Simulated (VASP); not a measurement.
A convergence study with VASP on TiC (rock salt): a few settings are varied, all else stays as given below, so the limit is that of these other settings. The cell's lengths are 1 % over those of the tabulated start and one atom is moved, so it is off equilibrium.

```
TiC
1.0
    0.00000     2.18665     2.18665
    2.18665     0.00000     2.18665
    2.18665     2.18665     0.00000
Ti C
1 1
Direct
  0.00000   0.00000   0.00000
  0.48614   0.51386   0.51386
```

Method: PBE GGA, VASP's PBE PAW potentials (set 64) (plane waves; VASP). The last row used: ADDGRID = .TRUE., 600 eV cut-off, 16×16×16 Γ-centred mesh, first-order Methfessel-Paxton smearing of 0.10 eV, potentials Ti_sv C.

```
setting                                         E (eV/atom)  pressure (GPa)  largest force (eV/Å)  plane waves
----------------------------------------------  -----------  --------------  --------------------  -----------
ADDGRID = unset, ENCUT = 300, PREC = Low            -9.3443          -13.77                 0.477          262
ADDGRID = unset, ENCUT = 300, PREC = Normal         -9.3441          -13.78                 0.477          262
ADDGRID = .TRUE., ENCUT = 300, PREC = Normal        -9.3441          -13.78                 0.477          262
ADDGRID = .TRUE., ENCUT = 300, PREC = Accurate      -9.3437          -13.77                 0.477          262
ADDGRID = unset, ENCUT = 400, PREC = Low            -9.3408           -7.50                 0.488          392
ADDGRID = unset, ENCUT = 400, PREC = Normal         -9.3406           -7.52                 0.488          392
ADDGRID = .TRUE., ENCUT = 400, PREC = Normal        -9.3406           -7.52                 0.488          392
ADDGRID = .TRUE., ENCUT = 400, PREC = Accurate      -9.3405           -7.53                 0.488          392
ADDGRID = unset, ENCUT = 500, PREC = Low            -9.3415           -5.97                 0.487          544
ADDGRID = unset, ENCUT = 500, PREC = Normal         -9.3413           -5.99                 0.486          544
ADDGRID = .TRUE., ENCUT = 500, PREC = Normal        -9.3413           -5.99                 0.487          544
ADDGRID = .TRUE., ENCUT = 500, PREC = Accurate      -9.3413           -5.99                 0.487          544
ADDGRID = unset, ENCUT = 600, PREC = Low            -9.3417           -6.05                 0.487          725
ADDGRID = unset, ENCUT = 600, PREC = Normal         -9.3415           -6.07                 0.487          725
ADDGRID = .TRUE., ENCUT = 600, PREC = Normal        -9.3415           -6.07                 0.487          725
ADDGRID = .TRUE., ENCUT = 600, PREC = Accurate      -9.3415           -6.07                 0.487          725
```

Left out are rungs that failed or repeat a setting and relaxations that didn't move; long series are thinned to 24 rows.

The compound is TiC in the rock salt structure. The cell was not relaxed at this level, it is distorted from the ideal structure.
